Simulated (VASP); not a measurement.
Level of theory: PBE GGA, VASP's PBE PAW potentials (set 64) (plane waves; VASP).

A VASP calculation is set up with these files.

**INCAR**
```
# general
SYSTEM      =  MnSb
PREC        =  Accurate
ENCUT       =  400
LREAL       =  .False.
LASPH       =  .True.   # aspherical one-centre terms

# electronic loop
EDIFF       =  1E-7
NELM        =  100   # most electronic steps
ALGO        =  Normal
LMAXMIX     =  4

# smearing
ISMEAR      =  -5   # tetrahedra, Bloechl

# functional
GGA         =  PE
GGA_COMPAT  =  .False.

# spin
ISPIN       =  2
MAGMOM      =  2*3.2 2*-0.1

# output
LWAVE       =  .False.
LCHARG      =  .True.
LORBIT      =  10
```

### KPOINTS
```
Automatic mesh
0
Gamma
10 10 6
0 0 0
```

File POSCAR:
```
MnSb
1
    2.0397070431    -3.5328763107    -0.0000000000
    2.0397070431     3.5328763107     0.0000000000
   -0.0000000000     0.0000000000     5.5961433072
Mn Sb
2 2
Direct
  0.0000000000   0.0000000000   0.5000000000
  0.0000000000   0.0000000000   0.0000000000
  0.3333330000   0.6666670000   0.2500000000
  0.6666670000   0.3333330000   0.7500000000
```

POTCAR, in this order: Mn_pv Sb (PBE.64 set). Program: vasp_std.

The run wrote:

OUTCAR:
```
 ion  position               nearest neighbor table
   1  0.000  0.000  0.500-   3 2.74   4 2.74   4 2.74   3 2.74   4 2.74   3 2.74   2 2.80   2 2.80
  LATTYP: Found a hexagonal cell.
 ALAT       =     4.0794141550
 C/A-ratio  =     1.3718007279
 Subroutine PRICEL returns:
 Original cell was already a primitive cell.
 Subroutine GETGRP returns: Found 24 space group operations
The static configuration has the point symmetry D_3d.
 The point group associated with its full space group is D_6h.
The dynamic configuration has the point symmetry D_3d.
The overall configuration has the point symmetry D_3d.
 Subroutine INISYM returns: Found 24 space group operations
 Subroutine IBZKPT returns following result:
 Found     56 irreducible k-points:

 Following reciprocal coordinates:
            Coordinates               Weight
  0.000000  0.000000  0.000000      1.000000
  0.100000 -0.000000  0.000000      6.000000
  0.200000 -0.000000  0.000000      6.000000
  0.300000 -0.000000  0.000000      6.000000
  0.400000  0.000000  0.000000      6.000000
  0.500000  0.000000  0.000000      3.000000
  0.100000  0.100000  0.000000      6.000000
...
```

### OSZICAR
```
       N       E                     dE             d eps       ncg     rms          rms(c)
DAV:   1     0.270874351046E+03    0.27087E+03   -0.16922E+04  6528   0.119E+03
DAV:   2    -0.134205268875E+02   -0.28429E+03   -0.27479E+03  5830   0.355E+02
DAV:   3    -0.278756354568E+02   -0.14455E+02   -0.14058E+02  6842   0.876E+01
DAV:   4    -0.281783030317E+02   -0.30267E+00   -0.30115E+00  6171   0.124E+01
DAV:   5    -0.281845906481E+02   -0.62876E-02   -0.62661E-02  6603   0.210E+00    0.149E+01
DAV:   6    -0.296407021194E+02   -0.14561E+01   -0.35787E+01  6089   0.577E+01    0.200E+01
DAV:   7    -0.262674209347E+02    0.33733E+01   -0.14400E+01  5847   0.405E+01    0.610E+00
DAV:   8    -0.263704067114E+02   -0.10299E+00   -0.79390E-01  5874   0.478E+00    0.289E+00
DAV:   9    -0.263664136851E+02    0.39930E-02   -0.20317E-01  6058   0.366E+00    0.124E+00
DAV:  10    -0.263692217191E+02   -0.28080E-02   -0.16271E-02  5988   0.857E-01    0.764E-01
DAV:  11    -0.263696464528E+02   -0.42473E-03   -0.17696E-03  6467   0.349E-01    0.400E-01
DAV:  12    -0.263699281808E+02   -0.28173E-03   -0.11292E-03  6414   0.290E-01    0.159E-01
DAV:  13    -0.263700159000E+02   -0.87719E-04   -0.13595E-04  6055   0.853E-02    0.101E-01
DAV:  14    -0.263700228126E+02   -0.69125E-05   -0.62394E-05  6114   0.586E-02    0.346E-02
DAV:  15    -0.263700247073E+02   -0.18947E-05   -0.33621E-06  5935   0.174E-02    0.150E-02
DAV:  16    -0.263700251818E+02   -0.47451E-06   -0.87720E-07  6421   0.672E-03    0.257E-03
DAV:  17    -0.263700229565E+02    0.22253E-05   -0.13175E-07  3177   0.322E-03    0.180E-03
DAV:  18    -0.263700221105E+02    0.84604E-06   -0.35436E-08  2857   0.133E-03    0.102E-03
DAV:  19    -0.263700225769E+02   -0.46645E-06   -0.84695E-09  2841   0.793E-04    0.253E-04
DAV:  20    -0.263700227999E+02   -0.22299E-06   -0.11616E-09  2839   0.265E-04    0.126E-04
DAV:  21    -0.263700228142E+02   -0.14351E-07   -0.20209E-10  2839   0.114E-04
   1 F= -.26370023E+02 E0= -.26370023E+02  d E =0.000000E+00  mag=     6.3404
```

### OUTCAR
```
------------------------ aborting loop because EDIFF is reached ----------------------------------------
  FORCE on cell =-STRESS in cart. coord.  units (eV):
  Direction    XX          YY          ZZ          XY          YZ          ZX
  --------------------------------------------------------------------------------------
  Total        0.0363740      0.0363740     -0.1110866      0.0000000      0.0000000      0.0000000
  in kB        0.7225803      0.7225804     -2.2067707      0.0000000      0.0000000      0.0000000
  external PRESSURE =      -0.2538700 kB  Pullay stress =       0.0000000 kB
  volume of cell :       80.65
      direct lattice vectors                 reciprocal lattice vectors
     2.039707043 -3.532876311  0.000000000     0.245133242 -0.141527740  0.000000000
     2.039707043  3.532876311  0.000000000     0.245133242  0.141527740  0.000000000
     0.000000000  0.000000000  5.596143307     0.000000000  0.000000000  0.178694495
 POSITION                                       TOTAL-FORCE (eV/Angst)
 -----------------------------------------------------------------------------------
      0.00000      0.00000      2.79807        -0.000000     -0.000000      0.000000
      0.00000      0.00000      0.00000        -0.000000     -0.000000      0.000000
      2.03971      1.17763      1.39904         0.000000      0.000000      0.000000
      2.03971     -1.17763      4.19711        -0.000000     -0.000000      0.000000
 -----------------------------------------------------------------------------------
    total drift:                                0.000000      0.000000      0.000000
  FREE ENERGIE OF THE ION-ELECTRON SYSTEM (eV)
  ---------------------------------------------------
  free  energy   TOTEN  =       -26.3700228142 eV

  energy  without entropy=      -26.3700228142  energy(sigma->0) =      -26.37002281

 total charge

# of ion       s       p       d       tot
------------------------------------------
    1        0.285   6.235   5.076  11.597
    2        0.285   6.235   5.076  11.597
    3        1.132   1.291   0.050   2.473
    4        1.132   1.291   0.050   2.473
--------------------------------------------------
tot          2.835  15.052  10.253  28.139

 magnetization (x)

# of ion       s       p       d       tot
------------------------------------------
    1        0.033   0.028   3.147   3.209
    2        0.033   0.028   3.147   3.209
    3        0.004  -0.133   0.007  -0.122
    4        0.004  -0.133   0.007  -0.122
--------------------------------------------------
tot          0.076  -0.209   6.307   6.174
```
(Selected blocks of OUTCAR.)

For a metal the tetrahedron method with Blöchl corrections gives inexact stress and forces.

The compound is MnSb in the NiAs type structure. It was relaxed first, which changed the volume by -6 %.
